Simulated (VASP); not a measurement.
Given:

```xyz
1
Lattice="0.0000 1.9992 1.9992 1.9992 0.0000 1.9992 1.9992 1.9992 0.0000" Properties=species:S:1:pos:R:3 pbc="T T T"
Ag     0.0000     0.0000     0.0000
```

Level of theory: LDA (Ceperley-Alder, Perdew-Zunger), VASP's LDA PAW potentials (set 64) (plane waves; VASP 6.6.1). Run with 480 eV cut-off, 18×18×18 Γ-centred mesh, first-order Methfessel-Paxton smearing of 0.10 eV, potentials Ag.

Stress in GPa, positive for a compressed cell; the cube axes lie along x, y and z, and the ions stay on their sites.

```tsv
strain	σxx	σyy	σzz
none	0.59	0.59	0.59
εxx = +0.5 %, εyy = +0.5 %	-0.85	-0.85	-0.63
εxx = -0.5 %, εyy = -0.5 %	2.16	2.16	1.86
εxx = +1.0 %, εyy = +1.0 %	-2.21	-2.21	-1.79
εxx = -1.0 %, εyy = -1.0 %	3.82	3.82	3.20
εxx = +1.5 %, εyy = +1.5 %	-3.49	-3.49	-2.86
εxx = -1.5 %, εyy = -1.5 %	5.54	5.54	4.69
εxx = +2.0 %, εyy = +2.0 %	-4.69	-4.69	-3.87
εxx = -2.0 %, εyy = -2.0 %	7.35	7.35	6.29
```

Question: Fit C11 and C12 to these rows, and predict the stress for εxx = -3.0 %, εyy = -3.0 %.

Answer: Least squares on Δσ_i = −C11 ε_i − C12 (ε_j + ε_k) over all components shown gives C11 = 175 GPa and C12 = 126 GPa, and so σxx, σyy, σzz = 9.62, 9.62, 8.17 GPa. The run gave 11.48, 11.48, 9.58 GPa; the difference holds the non-linear terms and numerical noise.

Left out are shears, moved atoms, failed runs and, from the fit, strains over 2.5 %.

The compound is Ag in the fcc structure.
